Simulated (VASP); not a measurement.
Here is the system:

```xyz
8
Lattice="-2.5839 2.5839 5.1759 2.5839 -2.5839 5.1759 2.5839 2.5839 -5.1759" Properties=species:S:1:pos:R:3 pbc="T T T"
Cu     0.0000     0.0000     0.0000
Cu     0.0000     2.5839     2.5879
Zn     2.5839     0.0000     2.5879
Ge     0.0000     0.0000     5.1759
S      1.3229     1.3281     3.8508
S      1.2609     1.2558    -1.3250
S      1.3281    -1.3229     6.5009
S      1.2558     3.9068     1.3250
```

Method: PBE GGA, VASP's PBE PAW potentials (set 64) (plane waves; VASP). Numerical set-up: 300 eV cut-off, 5×5×5 Γ-centred mesh, Fermi-Dirac smearing of 0.050 eV, potentials Cu Zn Ge_d S.

At this cut-off the stress carries a Pulay error, which pulls relaxed volumes low.

Problem. Give the stress tensor in GPa (positive for a compressed cell).

Solution. 
```
8.61  0.00  0.00
0.00  8.61  0.00
0.00  0.00  8.18
```
The pressure is its mean diagonal, 8.47 GPa.

The structure was generated: ZnCu2GeS4 was put into an ordered model structure, which need not be its known phase. The cell was not relaxed at this level.
